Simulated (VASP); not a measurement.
# SrPb: equation of state with PBE

The system is SrPb.

```xyz
2
Lattice="0.0000 3.8596 3.8596 3.8596 0.0000 3.8596 3.8596 3.8596 0.0000" Properties=species:S:1:pos:R:3 pbc="T T T"
Sr    1.9298    1.9298    1.9298
Pb    0.0000    0.0000    0.0000
```

The cell was built by a generator and needn't be a form met in nature.

```
Program             : VASP 6.6.1
Task                : equation of state
Functional          : PBE
Potentials or basis : VASP PAW PBE potentials, release 64 (Sr_sv, Pb_d)
Cutoff              : 520 eV
k mesh              : 6 × 6 × 6
Occupations         : fermi-dirac, width 0.05 eV
Spin                : no spin polarisation
```

```
Equilibrium volume                      : 57.67 Å³/atom
Bulk modulus                            : 12.4 GPa
Pressure derivative of the bulk modulus : 4.0
```

Energy against volume, from the lowest point:
```
volume (Å³/atom)  energy (meV/atom)
          54.045               9.76
          55.195               4.39
          56.345               1.19
          57.495               0.00
          58.644               0.60
          59.794               2.82
          60.944               6.52
```

All runs of the series together: 3.4 min on 1 thread of Intel(R) Xeon(R) 6975P-C (Granite Rapids), with other jobs on the host.

The run has no spin-orbit coupling, so splittings on Pb are missing.
